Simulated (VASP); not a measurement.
```yaml
crystal:
  lattice:
    - [1.27746, -2.21263, 0.00000]
    - [1.27746, 2.21263, 0.00000]
    - [0.00000, 0.00000, 4.22550]
  atoms:
    - { symbol: B, position: [0.66667, 0.33333, 0.50024] }
    - { symbol: B, position: [0.33333, 0.66667, 0.00024] }
    - { symbol: N, position: [0.66667, 0.33333, 0.87476] }
    - { symbol: N, position: [0.33333, 0.66667, 0.36885] }
```

Level of theory: PBE GGA, VASP's PBE PAW potentials (set 64) (plane waves; VASP). Settings: 600 eV cut-off, 12×12×6 Γ-centred mesh, Gaussian smearing of 0.050 eV, potentials B N.

Task: Give the force on each atom (eV/Å).

Result: 
| atom | Fx | Fy | Fz |
|---|---|---|---|
| B1 | 0.000 | 0.000 | -0.375 |
| B2 | 0.000 | 0.000 | -0.241 |
| N3 | 0.000 | 0.000 | -0.341 |
| N4 | 0.000 | 0.000 | 0.958 |

Task: Give the stress tensor in GPa (positive for a compressed cell).

Result: 
```
-0.34   0.00   0.00
 0.00  -0.34   0.00
 0.00   0.00  -0.08
```
The pressure is its mean diagonal, -0.25 GPa.

The compound is BN in the wurtzite structure, a metastable high-pressure form. This cell was strained or had an atom moved on purpose.
